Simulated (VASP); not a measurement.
Data:

```
CELL_PARAMETERS angstrom
      1.82314    -3.15777     0.00000
      1.82314     3.15777     0.00000
      0.00000     0.00000     5.49657
ATOMIC_POSITIONS crystal
  Mn 0.00000 0.00000 0.50000
  Mn 0.00000 0.00000 0.00000
  As 0.33333 0.66667 0.25000
  As 0.66667 0.33333 0.76819
```
Starting moments (μB, in the order of the record's atoms Mn Mn As As): 2.9 2.9 -0.1 -0.1.

Method: PBE GGA, VASP's PBE PAW potentials (set 64) (plane waves; VASP 6.6.1). Numerical set-up: 480 eV cut-off, 10×10×6 Γ-centred mesh, first-order Methfessel-Paxton smearing of 0.10 eV, potentials Mn_pv As.

**Question.** Give the force on each atom (eV/Å).

**Answer.** 
```json
[
 {"atom": "Mn1", "Fx": "0.000", "Fy": "0.000", "Fz": "0.243"},
 {"atom": "Mn2", "Fx": "0.000", "Fy": "0.000", "Fz": "0.282"},
 {"atom": "As3", "Fx": "0.000", "Fy": "0.000", "Fz": "0.111"},
 {"atom": "As4", "Fx": "0.000", "Fy": "0.000", "Fz": "-0.635"}
]
```

**Question.** Give the stress tensor in GPa (positive for a compressed cell).

**Answer.** 
```
0.55  0.00  0.00
0.00  0.55  0.00
0.00  0.00  0.23
```
The pressure is its mean diagonal, 0.44 GPa.

The compound is MnAs in the NiAs type structure. This cell was strained or had an atom moved on purpose.
